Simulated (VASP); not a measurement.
Shape and ions are relaxed at each volume.

Input:

```
MnF2
1.0
    4.85598     0.00000     0.00000
    0.00000     4.85598     0.00000
    0.00000     0.00000     3.29435
Mn F
2 4
Direct
  0.00000   0.00000   0.00000
  0.50000   0.50000   0.50000
  0.30401   0.30401   0.00000
  0.80401   0.19599   0.50000
  0.19599   0.80401   0.50000
  0.69599   0.69599   0.00000
```
Starting moments (μB, in the order of the record's atoms Mn Mn F F F F): 4.6 -4.6 0.0 0.0 0.0 0.0.

Calculation: SCAN meta-GGA, VASP's PBE PAW potentials (set 64) (plane waves; VASP 6.6.1). Numerical set-up: 520 eV cut-off, 5×5×7 Γ-centred mesh, Gaussian smearing of 0.050 eV, potentials Mn_pv F.

Task: Give the energy at these volumes per atom, relative to the lowest: 12.14, 12.53, 12.92, 13.31, 13.69 Å³.

Result: 15.3, 3.6, 0.0, 2.4, 11.7 meV/atom. A third-order Birch-Murnaghan fit gives B0 = 94 GPa. Numerical noise in the energies is too large here to fix B0′.

The compound is MnF2 in the rutile structure. It was relaxed first.
